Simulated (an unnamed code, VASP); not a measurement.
# Cross-check of SnPbI2 (honeycomb SnPb sheet capped with I on both sides) between VASP and the unnamed code, part 2 of 2

Wanted: the spread between two codes on one cell, functional and k mesh. Of the first pair: The structure shown is the end of the unnamed-code relaxation below.

VASP 6.6.1 and the unnamed code.

So far: Starting point; the unnamed code: relaxation, PBE; VASP: single point, PBE, cell relaxed in part, pair 1.

## (3) VASP: single point, PBE, cell relaxed in part, pair 1 (continued)

Level of this step: VASP Kohn-Sham DFT of a periodic cell, PBE, VASP PAW PBE potentials, recommended; plane waves and PAW (Sn_d, Pb_d, I) (VASP).

Numbers of over 12 decimals in the logs are rounded to 6 here.

Parts of OUTCAR (step 3):

```text
 ion  position               nearest neighbor table
   1  0.333  0.667  0.519-   3 2.75   2 3.04   2 3.04   2 3.04
   2  0.667  0.333  0.483-   4 2.83   1 3.04   1 3.04   1 3.04
   3  0.333  0.667  0.661-   1 2.75
   4  0.667  0.333  0.336-   2 2.83

----------------------------------------------------------------------------------------

  volume of cell :     439.5930

  direct lattice vectors                    reciprocal lattice vectors
     5.137720183  0.000000000  0.000000000     0.194638860  0.112374798  0.000000000
    -2.568860091  4.449396196  0.000000000     0.000000000  0.224749597  0.000000000
     0.000000000  0.000000000 19.230000000     0.000000000  0.000000000  0.052002080

 Following reciprocal coordinates:
            Coordinates               Weight
  0.000000  0.000000  0.000000      1.000000
  0.166667  0.000000  0.000000      6.000000
  0.333333  0.000000  0.000000      6.000000
  0.500000  0.000000  0.000000      3.000000
  0.166667  0.166667  0.000000      6.000000
  0.333333  0.166667  0.000000     12.000000
  0.333333  0.333333  0.000000      2.000000
   k-points           NKPTS =      7   k-points in BZ     NKDIM =      7   number of bands    NBANDS=     29
   number of dos      NEDOS =    301   number of ions     NIONS =      4
   total plane-waves  NPLWV = 230400
   dimension x,y,z NGX =    40 NGY =   40 NGZ =  144
   dimension x,y,z NGXF=    80 NGYF=   80 NGZF=  288
   ions per type =               1   1   2
   NGX,Y,Z   is equivalent  to a cutoff of  12.94, 12.94, 12.45 a.u.
   NGXF,Y,Z  is equivalent  to a cutoff of  25.89, 25.89, 24.90 a.u.
 SYSTEM =  unknown system
   PREC   = accura    normal or accurate (medium, high low for compatibility)
   ISTART =      0    job   : 0-new  1-cont  2-samecut
   ICHARG =      2    charge: 1-file 2-atom 10-const
   ISPIN  =      1    spin polarized calculation?
   LNONCOLLINEAR =      F non collinear calculations
[...]
val. band max:       -2.2592868549   @ k =   0.0000   0.0000   0.0000
 cond. band min:      -1.8272958680   @ k =   0.1667   0.0000   0.0000
 fundamental gap:      0.4319909869
 Fermi energy:        -2.2465630054

 k-point     1 :       0.0000    0.0000    0.0000
  band No.  band energies     occupation
      1     -23.7820      2.00000
      2     -23.7481      2.00000
      3     -23.7481      2.00000
      4     -23.7357      2.00000
      5     -23.7357      2.00000
      6     -19.1205      2.00000
      7     -19.0689      2.00000
      8     -19.0689      2.00000
      9     -19.0298      2.00000
     10     -19.0298      2.00000
     11     -14.3941      2.00000
     12     -13.9744      2.00000
     13     -11.4363      2.00000
     14      -7.3631      2.00000
     15      -4.3514      2.00000
     16      -3.8979      2.00000
     17      -3.8643      2.00000
     18      -3.8643      2.00000
     19      -3.3181      2.00000
     20      -3.3181      2.00000
     21      -2.2593      1.12656
     22      -2.2593      1.12656
     23      -0.4407      0.00000
     24       0.6659      0.00000
     25       0.6659      0.00000
     26       1.8566      0.00000
     27       2.3497      0.00000
     28       2.9684      0.00000
     29       3.5292      0.00000

 k-point     2 :       0.1667    0.0000    0.0000
  band No.  band energies     occupation
      1     -23.7818      2.00000
      2     -23.7488      2.00000
      3     -23.7483      2.00000
      4     -23.7356      2.00000
      5     -23.7355      2.00000
      6     -19.1184      2.00000
      7     -19.0696      2.00000
      8     -19.0656      2.00000
      9     -19.0307      2.00000
     10     -19.0301      2.00000
     11     -14.3740      2.00000
     12     -13.9580      2.00000
     13     -11.2950      2.00000
     14      -7.6750      2.00000
     15      -4.6782      2.00000
     16      -4.3861      2.00000
     17      -3.9860      2.00000
     18      -3.7037      2.00000
     19      -3.3687      2.00000
     20      -3.3222      2.00000
     21      -2.4385      1.95786
     22      -1.8273      0.00046
     23      -0.2678      0.00000
     24       0.6136      0.00000
     25       1.2527      0.00000
     26       1.9970      0.00000
     27       2.5844      0.00000
     28       3.2319      0.00000
     29       3.5818      0.00000

 k-point     3 :       0.3333    0.0000    0.0000
  band No.  band energies     occupation
      1     -23.7815      2.00000
      2     -23.7503      2.00000
      3     -23.7487      2.00000
      4     -23.7356      2.00000
      5     -23.7351      2.00000
      6     -19.1143      2.00000
      7     -19.0710      2.00000
      8     -19.0590      2.00000
      9     -19.0326      2.00000
     10     -19.0308      2.00000
     11     -14.3342      2.00000
     12     -13.9245      2.00000
     13     -10.9107      2.00000
     14      -8.4526      2.00000
     15      -5.0258      2.00000
     16      -4.5367      2.00000
     17      -4.2246      2.00000
     18      -3.8929      2.00000
     19      -3.5602      2.00000
     20      -3.4604      2.00000
     21      -2.6717      1.99959
     22      -1.6118      0.00001
     23       0.0531      0.00000
     24       1.0330      0.00000
     25       2.1857      0.00000
     26       2.4042      0.00000
     27       3.1770      0.00000
     28       3.6576      0.00000
     29       3.8367      0.00000

------------------------ aborting loop because EDIFF is reached ----------------------------------------

  FORCE on cell =-STRESS in cart. coord.  units (eV):
  Direction    XX          YY          ZZ          XY          YZ          ZX
  --------------------------------------------------------------------------------------
  augment   228.70130   228.70131   234.50666     0.00001     0.00000    -0.00000
  -------------------------------------------------------------------------------------
  Total       -0.0659904     -0.0659904     -0.0029286     -0.0000000     -0.0000000      0.0000000
  in kB       -0.2405142     -0.2405142     -0.0106738     -0.0000000     -0.0000000      0.0000000
  external PRESSURE =      -0.1639007 kB  Pullay stress =       0.0000000 kB

 VOLUME and BASIS-vectors are now :
 -----------------------------------------------------------------------------
  energy-cutoff  :      520.00
  volume of cell :      439.59
      direct lattice vectors                 reciprocal lattice vectors
     5.137720183  0.000000000  0.000000000     0.194638860  0.112374798  0.000000000
    -2.568860091  4.449396196  0.000000000     0.000000000  0.224749597  0.000000000
     0.000000000  0.000000000 19.230000000     0.000000000  0.000000000  0.052002080

 POSITION                                       TOTAL-FORCE (eV/Angst)
 -----------------------------------------------------------------------------------
     -0.00000      2.96626      9.97271        -0.000000     -0.000000     -0.007267
      2.56886      1.48313      9.29697         0.000000     -0.000000      0.002469
     -0.00000      2.96626     12.72032        -0.000000      0.000000      0.007258
      2.56886      1.48313      6.46999        -0.000000      0.000000     -0.002459
 -----------------------------------------------------------------------------------
    total drift:                               -0.000000      0.000000     -0.001184

  FREE ENERGIE OF THE ION-ELECTRON SYSTEM (eV)
  ---------------------------------------------------
  free  energy   TOTEN  =       -11.1434621791 eV

  energy  without entropy=      -11.1378733414  energy(sigma->0) =      -11.14066776

[... 4 further parts left out ...]
```

## (4) Side by side

Known differences besides the potentials themselves: the data sets hold 62 valence electrons in the unnamed code (on its default PAW (the set named soft_2) files) and 42 in VASP; the cutoff is 420 eV in the unnamed code and 520 eV in VASP; the unnamed code's pressure holds a Pulay correction, VASP's none. Total energies have different zeros and are not compared.

Both answers:

| quantity | unnamed code | VASP | difference |
| --- | --- | --- | --- |
| pressure (GPa) | -0.01 | -0.02 | +0.01 |

The largest component of a force difference here is 3 meV/Å. Where the cell holds vacuum, a pressure given here is an average over it and none of the material.

## (5) the unnamed code: relaxation, PBE

The two programs are compared at the cell with which this relaxation starts, whose forces are those of its first step.

The structure compared here is the start of the unnamed-code relaxation; VASP solves that cell, so the two are compared at the walk's first step.

This is the run of step 2 again, met here at its other cell.

## (6) VASP: single point, PBE, start cell, pair 2

The same cell, functional, mesh and smearing now go to VASP, with its own data sets.

File INCAR:

```
SYSTEM = SnPbI2
ALGO = Normal
EDIFF = 1E-6
ENCUT = 520
GGA = PE
ISIF = 2
ISMEAR = -1
LASPH = .True.
LCHARG = .True.
LELF = .True.
LREAL = .False.
LVHAR = .True.
LWAVE = .False.
NBANDS = 29
NELM = 100
PREC = Accurate
SIGMA = 0.05
```

File POSCAR:

```
SnPbI2
1.0
    5.1495713334      0.0000000000      0.0000000000
   -2.5747856667      4.4596595934      0.0000000000
    0.0000000000      0.0000000000     19.2300000000
Sn Pb I
1 1 2
Direct
    0.3333333333      0.6666666667      0.5179926433
    0.6666666667      0.3333333333      0.4840845078
    0.3333333333      0.6666666667      0.6610616453
    0.6666666667      0.3333333333      0.3368611937
```

File KPOINTS:

```
k-points
0
Gamma
  6 6 1
  0 0 0
```

PAW data sets: Sn_d, Pb_d and I (PBE family, release 64).

Run with:

```bash
mpirun -np 1 vasp_std > vasp.out
```

Log:

```text
[... set-up lines as in an earlier step ...]
 entering main loop
N       E                     dE             d eps       ncg     rms          rms(c)
DAV:   1     0.349165364434E+03    0.34917E+03   -0.17043E+04   446   0.115E+03
DAV:   2     0.274643931110E+02   -0.32170E+03   -0.31454E+03   474   0.286E+02
DAV:   3    -0.974081381667E+01   -0.37205E+02   -0.36833E+02   503   0.118E+02
DAV:   4    -0.114224522065E+02   -0.16816E+01   -0.16797E+01   543   0.315E+01
[...]
DAV:  18    -0.111428635200E+02   -0.22257E-04   -0.13255E-06   368   0.661E-03    0.323E-03
DAV:  19    -0.111428665812E+02   -0.30611E-05   -0.26973E-07   383   0.231E-03    0.165E-03
DAV:  20    -0.111428668935E+02   -0.31228E-06   -0.35159E-08   298   0.121E-03
   1 F= -.11142867E+02 E0= -.11140020E+02  d E =-.569452E-02
```

Hardware: 1 MPI rank of an x86-64 processor (model not recorded), shared host.

Parts of OUTCAR (step 6):

```text
 POSITION                                       TOTAL-FORCE (eV/Angst)
 -----------------------------------------------------------------------------------
     -0.00000      2.97311      9.96100         0.000000      0.000000      0.034946
      2.57479      1.48655      9.30895        -0.000000     -0.000000     -0.042578
     -0.00000      2.97311     12.71222         0.000000      0.000000     -0.007611
      2.57479      1.48655      6.47784         0.000000     -0.000000      0.015242
 -----------------------------------------------------------------------------------
    total drift:                               -0.000000      0.000000     -0.001131

  FREE ENERGIE OF THE ION-ELECTRON SYSTEM (eV)
  ---------------------------------------------------
  free  energy   TOTEN  =       -11.1428668935 eV

  energy  without entropy=      -11.1371723759  energy(sigma->0) =      -11.14001963
```

## (7) Comparison

What differs besides the data sets and the points named for the pairs above, as far as they apply: the data sets hold 62 valence electrons in the unnamed code (on its default PAW (the set named soft_2) files) and 42 in VASP. Total energies have different zeros and are not compared.

The largest component of a force difference here is 3 meV/Å. Where the cell holds vacuum, a pressure given here is an average over it and none of the material.

## (8) Results

```
difference in pressure (single point, PBE, cell relaxed in part, pair 1) : 0.0090 GPa
r.m.s. force difference (single point, PBE, start cell, pair 2)          : 1.2 meV/Å
```

In words: The r.m.s. force difference is 1.2 meV/Å (single point, PBE, start cell, pair 2), within the 12 meV/Å picked in this series as the mark of a large difference. The data sets hold unlike numbers of valence electrons (62 in the unnamed code and 42 in VASP), so part of the differences may come from the potentials. Such differences can come from data sets, numerical settings and the points named under the comparisons, not from the functional's error against experiment.

[Lines on the potential files, build, host, timing and source positions are cut from VASP's logs without a mark.]

[Logs are printed without paths, hosts, clocks, repeated set-up lines and the standing remarks that a program may print on its own settings, such as how far it seeks lower states.]

[Hosts, paths, dates, database ids (printed as entryN), source tags and the programs' standing remarks are cut or masked in the printed files.]

[VASP runs that did not converge can be left out without a line of their own.]
